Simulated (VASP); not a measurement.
Calculation: vdW-DF-cx, VASP's PBE PAW potentials (set 64) (plane waves; VASP 6.6.1).

VASP input:

### INCAR
```
SYSTEM = Yb
PREC = Accurate; ENCUT = 520; LREAL = .FALSE.
LASPH = .TRUE.
EDIFF = 1E-7; NELM = 100; ALGO = Normal
LMAXMIX = 6
ISMEAR = -5
GGA = CX; LUSE_VDW = .TRUE.; AGGAC = 0.0
ISIF = 2
LWAVE = .FALSE.; LCHARG = .TRUE.; LORBIT = 11
NEDOS = 601
```

File POSCAR:
```
Yb
1
    0.0000000000     2.6429828537     2.6429828537
    2.6429828537     0.0000000000     2.6429828537
    2.6429828537     2.6429828537     0.0000000000
Yb
1
Direct
  0.0000000000   0.0000000000   0.0000000000
```

**KPOINTS**
```
Automatic mesh
0
Gamma
10 10 10
0 0 0
```

POTCAR, in this order: Yb_2 (PBE.64 set). Program: vasp_std.

Output

**OUTCAR**
```
 ion  position               nearest neighbor table
   1  0.000  0.000  0.000-
  LATTYP: Found a face centered cubic cell.
 ALAT       =     5.2859657074
 Subroutine PRICEL returns:
 Original cell was already a primitive cell.
 Subroutine GETGRP returns: Found 48 space group operations
The static configuration has the point symmetry O_h .
The dynamic configuration has the point symmetry O_h .
 Subroutine INISYM returns: Found 48 space group operations
 Subroutine IBZKPT returns following result:
 Found     47 irreducible k-points:

 Following reciprocal coordinates:
            Coordinates               Weight
  0.000000  0.000000  0.000000      1.000000
  0.100000  0.000000  0.000000      8.000000
  0.200000  0.000000  0.000000      8.000000
  0.300000  0.000000  0.000000      8.000000
  0.400000  0.000000  0.000000      8.000000
  0.500000  0.000000  0.000000      4.000000
  0.100000  0.100000  0.000000      6.000000
  0.200000  0.100000  0.000000     24.000000
  0.300000  0.100000  0.000000     24.000000
  0.400000  0.100000  0.000000     24.000000
...
```

### OSZICAR
```
       N       E                     dE             d eps       ncg     rms          rms(c)
DAV:   1     0.528135782993E+01    0.52814E+01   -0.43491E+03   792   0.875E+02
DAV:   2     0.893742713081E+00   -0.43876E+01   -0.43311E+01   960   0.505E+01
DAV:   3     0.870229139655E+00   -0.23514E-01   -0.23514E-01  1008   0.431E+00
DAV:   4     0.870189554542E+00   -0.39585E-04   -0.39585E-04  1080   0.141E-01
DAV:   5     0.870189532479E+00   -0.22062E-07   -0.22062E-07   976   0.376E-03    0.821E+00
DAV:   6     0.858877175583E+00   -0.11312E-01   -0.10884E-03  1000   0.300E-01    0.493E+00
DAV:   7     0.852338706881E+00   -0.65385E-02   -0.26904E-03   960   0.494E-01    0.519E-02
DAV:   8     0.852307416792E+00   -0.31290E-04   -0.56153E-05   784   0.723E-02    0.147E-02
DAV:   9     0.852302613882E+00   -0.48029E-05   -0.77388E-06   992   0.259E-02    0.307E-03
DAV:  10     0.852303078643E+00    0.46476E-06   -0.17507E-06   784   0.107E-02    0.331E-03
DAV:  11     0.852303057780E+00   -0.20863E-07   -0.62585E-08   648   0.232E-03
   1 F= 0.85230306E+00 E0= 0.85230306E+00  d E =0.000000E+00
```

### OUTCAR
```
------------------------ aborting loop because EDIFF is reached ----------------------------------------
  FORCE on cell =-STRESS in cart. coord.  units (eV):
  Direction    XX          YY          ZZ          XY          YZ          ZX
  --------------------------------------------------------------------------------------
  Total       -0.0133879     -0.0133879     -0.0133879     -0.0000000     -0.0000000      0.0000000
  in kB       -0.5809125     -0.5809125     -0.5809125     -0.0000000     -0.0000000      0.0000000
  external PRESSURE =      -0.5809125 kB  Pullay stress =       0.0000000 kB
  volume of cell :       36.92
      direct lattice vectors                 reciprocal lattice vectors
     0.000000000  2.642982854  2.642982854    -0.189180191  0.189180191  0.189180191
     2.642982854  0.000000000  2.642982854     0.189180191 -0.189180191  0.189180191
     2.642982854  2.642982854  0.000000000     0.189180191  0.189180191 -0.189180191
 POSITION                                       TOTAL-FORCE (eV/Angst)
 -----------------------------------------------------------------------------------
      0.00000      0.00000      0.00000         0.000000      0.000000      0.000000
 -----------------------------------------------------------------------------------
    total drift:                               -0.000000     -0.000000     -0.000000
  FREE ENERGIE OF THE ION-ELECTRON SYSTEM (eV)
  ---------------------------------------------------
  free  energy   TOTEN  =         0.8523030578 eV

  energy  without entropy=        0.8523030578  energy(sigma->0) =        0.85230306

 total charge

# of ion       s       p       d       tot
------------------------------------------
    1        0.499   6.273   0.337   7.109
```
(Selected blocks of OUTCAR.)

### OUTCAR
```
 val. band max:        1.5967970097   @ k =  -0.3000   0.4000   0.2000

 cond. band min:       1.6177073035   @ k =  -0.4000   0.3000   0.0000


 Fermi energy:         1.6172730834

 k-point     1 :       0.0000    0.0000    0.0000
  band No.  band energies     occupation
      1     -21.3343      2.00000
      2     -21.3343      2.00000
      3     -21.3343      2.00000
      4      -3.4905      2.00000
      5       4.7303      0.00000
      6       4.7303      0.00000
      7       4.7303      0.00000
      8       6.8972      0.00000

 k-point     2 :       0.1000    0.0000    0.0000
  band No.  band energies     occupation
      1     -21.3687      2.00000
      2     -21.3388      2.00000
      3     -21.3388      2.00000
      4      -3.2607      2.00000
      5       4.3785      0.00000
      6       4.8367      0.00000
      7       4.8367      0.00000
      8       6.7397      0.00000

 k-point     3 :       0.2000    0.0000    0.0000
  band No.  band energies     occupation
      1     -21.4573      2.00000
      2     -21.3505      2.00000
      3     -21.3505      2.00000
      4      -2.6090      2.00000
      5       3.6382      0.00000
      6       4.9790      0.00000
      7       4.9790      0.00000
      8       6.6256      0.00000

 k-point     4 :       0.3000    0.0000    0.0000
  band No.  band energies     occupation
      1     -21.5642      2.00000
      2     -21.3650      2.00000
      3     -21.3650      2.00000
      4      -1.6560      2.00000
      5       2.8826      0.00000
      6       4.8267      0.00000
      7       4.8267      0.00000
      8       7.1179      0.00000

 k-point     5 :       0.4000    0.0000    0.0000
  band No.  band energies     occupation
      1     -21.6486      2.00000
      2     -21.3766      2.00000
      3     -21.3766      2.00000
      4      -0.6507      2.00000
      5       2.2505      0.00000
      6       4.5812      0.00000
      7       4.5812      0.00000
...
```

The 4f electrons are frozen in the core of the potential, so 4f levels are missing from the bands. The 4f shell of divalent Yb is full and carries no moment. Fcc Yb is a metal: the 0.02 eV between the band edges above is only what the points of the 10×10×10 mesh show, without spin–orbit coupling, and is not a real band gap.

The compound is Yb in the fcc structure. It was relaxed first, which changed the volume by -10 %.
